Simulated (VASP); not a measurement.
Data:

```xyz
4
Lattice="2.2400 -3.1200 0.0000 2.2400 3.1200 0.0000 0.0000 0.0000 8.2600" Properties=species:S:1:pos:R:3 pbc="T T T"
Cl     3.9367     0.0089     7.4293
Cl     2.7739    -0.0081     3.2852
Cl     1.7016    -0.0102     4.9795
Cl     0.5477     0.0094     0.8260
```

Computed with PBE GGA, VASP's PBE PAW potentials (set 64) (plane waves; VASP 6.6.1). Settings: 300 eV cut-off, 7×7×3 Γ-centred mesh, Fermi-Dirac smearing of 0.020 eV, potentials Cl.

At this cut-off the stress carries a Pulay error, which pulls relaxed volumes low.

Q: Give the force on each atom (eV/Å).

A: 
```csv
atom,Fx,Fy,Fz
Cl1,-0.181,-0.002,-0.392
Cl2,-0.002,0.001,-0.049
Cl3,0.001,0.003,0.047
Cl4,0.182,-0.002,0.395
```

Q: Give the stress tensor in GPa (positive for a compressed cell).

A: 
```
0.38  0.00  0.49
0.00  0.73  0.00
0.49  0.00  0.76
```
The pressure is its mean diagonal, 0.62 GPa.

The structure is a typed Cl crystal. The cell was not relaxed at this level, atoms are displaced from their ideal sites.
